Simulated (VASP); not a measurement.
Level of theory: PBEsol GGA, VASP's PBE PAW potentials (set 64) (plane waves; VASP).

Input for VASP

### KPOINTS
```
Automatic mesh
0
Gamma
16 16 16
0 0 0
```

INCAR:
```
# general
SYSTEM =C
PREC   =Accurate
ENCUT  =520
LREAL  =.FALSE.
LASPH  =.TRUE.
NBANDS =24

# electronic loop
EDIFF  =1E-7
NELM   =100
ALGO   =Normal

# smearing
ISMEAR =0
SIGMA  =0.01

# functional
GGA    =PS

# output
LWAVE  =.FALSE.
LCHARG =.FALSE.
NEDOS  =1001

# other
LOPTICS=.TRUE.
CSHIFT =0.1
```

File POSCAR:
```
C
1.7783310
  0.0000000000   1.0000002551   1.0000002551
  1.0000002551   0.0000000000   1.0000002551
  1.0000002551   1.0000002551   0.0000000000
C
2
Direct
  0.5000000000   0.5000000000   0.5000000000
  0.7500000000   0.7500000000   0.7500000000
```

POTCAR, in this order: C (PBE.64 set). Program: vasp_std.

Output

OSZICAR:
```
       N       E                     dE             d eps       ncg     rms          rms(c)
DAV:   1     0.128499374793E+02    0.12850E+02   -0.38746E+03  7096   0.321E+02
DAV:   2    -0.194544966470E+02   -0.32304E+02   -0.31063E+02  9056   0.985E+01
DAV:   3    -0.199293884027E+02   -0.47489E+00   -0.47384E+00  8360   0.948E+00
DAV:   4    -0.199295572756E+02   -0.16887E-03   -0.16887E-03  8240   0.206E-01
DAV:   5    -0.199295573233E+02   -0.47667E-07   -0.47647E-07  8464   0.324E-03    0.566E+00
DAV:   6    -0.194247648715E+02    0.50479E+00   -0.10755E-01  8160   0.162E+00    0.331E+00
DAV:   7    -0.192492973159E+02    0.17547E+00   -0.15326E-01  8568   0.185E+00    0.727E-01
DAV:   8    -0.192498433364E+02   -0.54602E-03   -0.59180E-03  7848   0.355E-01    0.654E-02
DAV:   9    -0.192498465447E+02   -0.32083E-05   -0.13206E-05  8568   0.175E-02    0.218E-02
DAV:  10    -0.192498517480E+02   -0.52034E-05   -0.14354E-06  7992   0.554E-03    0.235E-03
DAV:  11    -0.192498516618E+02    0.86225E-07   -0.12658E-08  6680   0.541E-04
   1 F= -.19249852E+02 E0= -.19249852E+02  d E =-.462054E-17
 imaginary and real dielectric function
```

OUTCAR:
```
------------------------ aborting loop because EDIFF is reached ----------------------------------------
  FORCE on cell =-STRESS in cart. coord.  units (eV):
  Direction    XX          YY          ZZ          XY          YZ          ZX
  --------------------------------------------------------------------------------------
  Total        0.0007709      0.0007709      0.0007709     -0.0000000      0.0000000     -0.0000000
  in kB        0.1098093      0.1098093      0.1098093     -0.0000000      0.0000000     -0.0000000
  external PRESSURE =       0.1098093 kB  Pullay stress =       0.0000000 kB
  volume of cell :       11.25
      direct lattice vectors                 reciprocal lattice vectors
     0.000000000  1.778331454  1.778331454    -0.281162434  0.281162434  0.281162434
     1.778331454  0.000000000  1.778331454     0.281162434 -0.281162434  0.281162434
     1.778331454  1.778331454  0.000000000     0.281162434  0.281162434 -0.281162434
 POSITION                                       TOTAL-FORCE (eV/Angst)
 -----------------------------------------------------------------------------------
      1.77833      1.77833      1.77833         0.000000      0.000000     -0.000000
      2.66750      2.66750      2.66750        -0.000000     -0.000000      0.000000
 -----------------------------------------------------------------------------------
    total drift:                                0.000000     -0.000000      0.000000
  FREE ENERGIE OF THE ION-ELECTRON SYSTEM (eV)
  ---------------------------------------------------
  free  energy   TOTEN  =       -19.2498516618 eV

  energy  without entropy=      -19.2498516618  energy(sigma->0) =      -19.24985166

 plasma frequency squared (from intraband transitions) (eV^2)
  --------------------------------------------------------------------------------------
       0.000       0.000       0.000
       0.000       0.000       0.000
       0.000       0.000       0.000

 plasma frequency squared (from interband transitions, int dw w eps(2)(w)) (eV^2)
  --------------------------------------------------------------------------------------
     916.870       0.000      -0.000      -0.000      -0.000      -0.000
      -0.000       0.000     916.870       0.000      -0.000       0.000
      -0.000       0.000      -0.000      -0.000     916.870       0.000
```
(Selected blocks of OUTCAR.)

File OUTCAR:
```
 val. band max:        9.8326859070   @ k =   0.0000   0.0000   0.0000

 cond. band min:      13.8561031891   @ k =   0.3750   0.3750   0.0000


 Fermi energy:         9.8851442217

 k-point     1 :       0.0000    0.0000    0.0000
  band No.  band energies     occupation
      1     -11.8038      2.00000
      2       9.8327      2.00000
      3       9.8327      2.00000
      4       9.8327      2.00000
      5      15.3951      0.00000
      6      15.3951      0.00000
      7      15.3951      0.00000
      8      23.3953      0.00000
      9      28.8994      0.00000
     10      36.3941      0.00000
     11      36.3941      0.00000
     12      37.1753      0.00000
     13      37.1753      0.00000
     14      37.1753      0.00000
     15      44.3198      0.00000
     16      57.1601      0.00000
     17      57.1601      0.00000
     18      57.1601      0.00000
     19      77.5760      0.00000
     20      77.5760      0.00000
     21      77.5760      0.00000
     22      81.9990      0.00000
     23      81.9990      0.00000
     24      84.4453      0.00000

 k-point     2 :       0.0625    0.0000    0.0000
  band No.  band energies     occupation
      1     -11.6947      2.00000
      2       9.0888      2.00000
      3       9.6396      2.00000
      4       9.6396      2.00000
      5      15.6469      0.00000
      6      15.6469      0.00000
      7      15.8483      0.00000
      8      23.4791      0.00000
      9      29.0899      0.00000
     10      34.7126      0.00000
     11      34.7126      0.00000
     12      36.7399      0.00000
     13      39.2948      0.00000
     14      39.2948      0.00000
     15      45.2074      0.00000
     16      56.7319      0.00000
     17      56.9231      0.00000
     18      56.9231      0.00000
     19      76.2065      0.00000
     20      76.2065      0.00000
     21      78.3166      0.00000
     22      80.5072      0.00000
     23      80.5072      0.00000
     24      84.5722      0.00000
...
```

The structure comes from a computed database's C entry (Fd-3m); how it stands against other phases isn't given here. It was relaxed first.
